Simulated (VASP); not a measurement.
Level of theory: LDA (Ceperley-Alder, Perdew-Zunger), VASP's LDA PAW potentials (set 64) (plane waves; VASP).

VASP input:

INCAR:
```
# general
SYSTEM   =  HgSe
PREC     =  Accurate
ENCUT    =  520   # plane-wave cut-off (eV)
LREAL    =  .FALSE.   # projection in real space or not
LASPH    =  .TRUE.

# electronic loop
EDIFF    =  1E-6
NELM     =  100   # most electronic steps
ALGO     =  Normal   # blocked Davidson
LMAXMIX  =  6   # l cut-off of mixed one-centre charges

# smearing
ISMEAR   =  1
SIGMA    =  0.1   # width (eV)

# ions
IBRION   =  2
NSW      =  60
ISIF     =  3
EDIFFG   =  -0.01

# output
LWAVE    =  .FALSE.
LCHARG   =  .FALSE.
```

### KPOINTS
```
K-points
0
G
9 9 9
0 0 0
```

### POSCAR
```
HgSe
1
    0.0000000000     3.0400000000     3.0400000000
    3.0400000000     0.0000000000     3.0400000000
    3.0400000000     3.0400000000     0.0000000000
Hg Se
1 1
Direct
  0.0000000000   0.0000000000   0.0000000000
  0.2500000000   0.2500000000   0.2500000000
```

POTCAR, in this order: Hg Se (LDA.64 set). Program: vasp_std.

What VASP printed:

File OSZICAR:
```
       N       E                     dE             d eps       ncg     rms          rms(c)
DAV:   1     0.113778648872E+03    0.11378E+03   -0.87200E+03   918   0.124E+03
DAV:   2    -0.767813389024E+00   -0.11455E+03   -0.10871E+03   985   0.284E+02
DAV:   3    -0.577275742061E+01   -0.50049E+01   -0.49775E+01  1100   0.603E+01
DAV:   4    -0.580327600843E+01   -0.30519E-01   -0.30511E-01   950   0.472E+00
DAV:   5    -0.580344116570E+01   -0.16516E-03   -0.16516E-03  1125   0.333E-01    0.843E+00
DAV:   6    -0.551336342780E+01    0.29008E+00   -0.59907E-01  1210   0.123E+01    0.638E+00
DAV:   7    -0.549734168436E+01    0.16022E-01   -0.13044E-01   975   0.307E+00    0.267E+00
DAV:   8    -0.549393358808E+01    0.34081E-02   -0.18544E-02   940   0.201E+00    0.218E-01
DAV:   9    -0.549359285655E+01    0.34073E-03   -0.19527E-03  1030   0.725E-01    0.633E-02
DAV:  10    -0.549357736227E+01    0.15494E-04   -0.12832E-04   955   0.125E-01    0.311E-02
DAV:  11    -0.549357970061E+01   -0.23383E-05   -0.54862E-05  1010   0.104E-01    0.249E-02
DAV:  12    -0.549357611236E+01    0.35882E-05   -0.12143E-05   985   0.543E-02    0.568E-03
DAV:  13    -0.549357616652E+01   -0.54161E-07   -0.62833E-07   470   0.604E-03
   1 F= -.54935762E+01 E0= -.54936646E+01  d E =-.549358E+01
```

File OUTCAR:
```
------------------------ aborting loop because EDIFF is reached ----------------------------------------
  FORCE on cell =-STRESS in cart. coord.  units (eV):
  Direction    XX          YY          ZZ          XY          YZ          ZX
  --------------------------------------------------------------------------------------
  Total        0.0026646      0.0026646      0.0026646      0.0000000      0.0000000      0.0000000
  in kB        0.0759776      0.0759776      0.0759776      0.0000000      0.0000000      0.0000000
  external PRESSURE =       0.0759776 kB  Pullay stress =       0.0000000 kB
  volume of cell :       56.19
      direct lattice vectors                 reciprocal lattice vectors
     0.000000000  3.040000000  3.040000000    -0.164473684  0.164473684  0.164473684
     3.040000000  0.000000000  3.040000000     0.164473684 -0.164473684  0.164473684
     3.040000000  3.040000000  0.000000000     0.164473684  0.164473684 -0.164473684
  FREE ENERGIE OF THE ION-ELECTRON SYSTEM (eV)
  ---------------------------------------------------
  free  energy   TOTEN  =        -5.4935761665 eV

  energy  without entropy=       -5.4938414540  energy(sigma->0) =       -5.49366460

 reached required accuracy - stopping structural energy minimisation
```
(Selected blocks of OUTCAR.)

File OUTCAR:
```
 val. band max:        1.5006782794   @ k =   0.1111   0.0000   0.0000

 cond. band min:       1.6308013985   @ k =   0.0000   0.0000   0.0000


 Fermi energy:         1.6211236119

 k-point     1 :       0.0000    0.0000    0.0000
  band No.  band energies     occupation
      1     -11.8826      2.00000
      2      -5.5804      2.00000
      3      -5.5804      2.00000
      4      -5.5804      2.00000
      5      -4.8312      2.00000
      6      -4.8312      2.00000
      7       0.5223      2.00000
      8       1.6308      0.83705
      9       1.6308      0.83704
     10       1.6308      0.83704
     11       7.0173      0.00000
     12       7.0173      0.00000
     13       7.0173      0.00000

 k-point     2 :       0.1111    0.0000    0.0000
  band No.  band energies     occupation
      1     -11.8288      2.00000
      2      -5.5608      2.00000
      3      -5.5557      2.00000
      4      -5.5557      2.00000
      5      -4.8335      2.00000
      6      -4.8335      2.00000
      7      -0.1804      2.00000
      8       1.5007      2.07079
      9       1.5007      2.07079
     10       2.0980     -0.00000
     11       6.6855      0.00000
     12       7.1952      0.00000
     13       7.1952      0.00000

 k-point     3 :       0.2222    0.0000    0.0000
  band No.  band energies     occupation
      1     -11.6893      2.00000
      2      -5.4972      2.00000
      3      -5.4972      2.00000
      4      -5.4636      2.00000
      5      -4.8318      2.00000
      6      -4.8318      2.00000
      7      -1.3784      2.00000
      8       1.1939      2.00000
      9       1.1939      2.00000
     10       2.5356     -0.00000
     11       6.7013      0.00000
     12       7.5502      0.00000
     13       7.5502      0.00000

 k-point     4 :       0.3333    0.0000    0.0000
  band No.  band energies     occupation
      1     -11.5244      2.00000
      2      -5.4408      2.00000
      3      -5.4408      2.00000
...
```

Unless said otherwise, spin-orbit coupling is left out, though it shifts the bands of the heavy elements here.

The compound is HgSe in the zinc blende structure. The cell was not relaxed at this level. The start is the result of an earlier pass.
